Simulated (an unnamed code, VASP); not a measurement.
# BaCu: VASP beside the unnamed code

Contents of INCAR:

```
SYSTEM = BaCu
ALGO = Fast
EDIFF = 1E-7
ENCUT = 520
GGA = CA
ISIF = 2
ISMEAR = -1
LASPH = .True.
LCHARG = .False.
LMAXMIX = 4
LREAL = .False.
LWAVE = .False.
NELM = 60
PREC = Accurate
SIGMA = 0.05
```

The input KPOINTS:

```
k-points
0
Gamma
  8 8 8
  0 0 0
```

Contents of POSCAR:

```
BaCu
1.0
    0.0000000000      2.9875659200      2.9875659200
    2.9875659200      0.0000000000      2.9875659200
    2.9875659200      2.9875659200      0.0000000000
Ba Cu
1 1
Direct
    0.0000000000      0.0000000000      0.0000000000
    0.5000000000      0.5000000000      0.5000000000
```

KPOINTS_OPT

```
path GXWKGLUWLK,UX
10
line-mode
reciprocal
 0.0000000000  0.0000000000  0.0000000000  G
 0.5000000000  0.0000000000  0.5000000000  X

 0.5000000000  0.0000000000  0.5000000000  X
 0.5000000000  0.2500000000  0.7500000000  W

 0.5000000000  0.2500000000  0.7500000000  W
 0.3750000000  0.3750000000  0.7500000000  K

 0.3750000000  0.3750000000  0.7500000000  K
 0.0000000000  0.0000000000  0.0000000000  G

 0.0000000000  0.0000000000  0.0000000000  G
 0.5000000000  0.5000000000  0.5000000000  L

 0.5000000000  0.5000000000  0.5000000000  L
 0.6250000000  0.2500000000  0.6250000000  U

 0.6250000000  0.2500000000  0.6250000000  U
 0.5000000000  0.2500000000  0.7500000000  W

 0.5000000000  0.2500000000  0.7500000000  W
 0.5000000000  0.5000000000  0.5000000000  L

 0.5000000000  0.5000000000  0.5000000000  L
 0.3750000000  0.3750000000  0.7500000000  K

 0.6250000000  0.2500000000  0.6250000000  U
 0.5000000000  0.0000000000  0.5000000000  X
```

File input.yaml:

```yaml
crystal:
  lattice:
    - [0.0, 2.98756592, 2.98756592]
    - [2.98756592, 0.0, 2.98756592]
    - [2.98756592, 2.98756592, 0.0]
  atoms:
    - { symbol: Ba, position: [0.0, 0.0, 0.0] }
    - { symbol: Cu, position: [0.5, 0.5, 0.5] }
hamiltonian:
  xc: lda
  pseudopotentials: { kind: paw }
kpoints:
  mp_grid: { grid: [8, 8, 8] }
  band_path:
    path:
      - [[0.0, 0.0, 0.0], [0.5, 0.0, 0.5], [0.5, 0.25, 0.75], [0.375, 0.375, 0.75], [0.0, 0.0, 0.0], [0.5, 0.5, 0.5], [0.625, 0.25, 0.625], [0.5, 0.25, 0.75], [0.5, 0.5, 0.5], [0.375, 0.375, 0.75]]
      - [[0.625, 0.25, 0.625], [0.5, 0.0, 0.5]]
    npoints: 14
scf:
  occupations: { method: fermi_dirac, width: 0.05 }
  n_extra_bands: 6
output:
  forces: true
  stress: true
  eigenvalues: true
  fatbands: true
```

The cell was built by a generator and needn't be a form met in nature.

Alike in both runs: task band structure; functional LDA; k mesh 8 × 8 × 8; occupations fermi-dirac, width 0.05 eV; no spin polarisation.

```csv
,VASP,unnamed code
version,VASP 6.6.1,unnamed code
potentials or method,"VASP PAW LDA potentials, release 64 (Ba_sv, Cu)",unnamed-code PAW
plane-wave cutoff (eV),520,420
valence electrons in the cell,21,29
```

|  | VASP | unnamed code | unnamed code less VASP |
| --- | --- | --- | --- |
| gap on the k mesh at the Fermi level (eV) | none | none | - |
| pressure (GPa) | 7.2 | 6.0 | -1.16 |

A gap of «none» marks a metal or a gap that the smearing closes. The two sets of potentials don't hold the same shells in valence.

Caveats: spin-orbit coupling is left out, which moves the levels of the heavy elements; the PAW data sets come from PBE, with cores solved anew for the run's functional, which leaves a small shift of forces and pressure (unnamed code).

Run times:

|  | VASP | unnamed code |
| --- | --- | --- |
| wall time | not given | 3.7 s |
| run on | 1 core | 2 threads |
| processor | Intel Xeon Platinum 8488C (Sapphire Rapids) | Arm Neoverse V1 |
| launch command | `mpirun -np 1 vasp_std > vasp.out` | `dft run input.yaml --threads 2 --pin off --max-ram 5632MiB --backend cpu --events-out ev --progress --plain --runs-dir out` |

Each time is that of a single run on a host shared with other jobs, which can slow it. A run may also have computed things that aren't shown. The unnamed code was a development build.
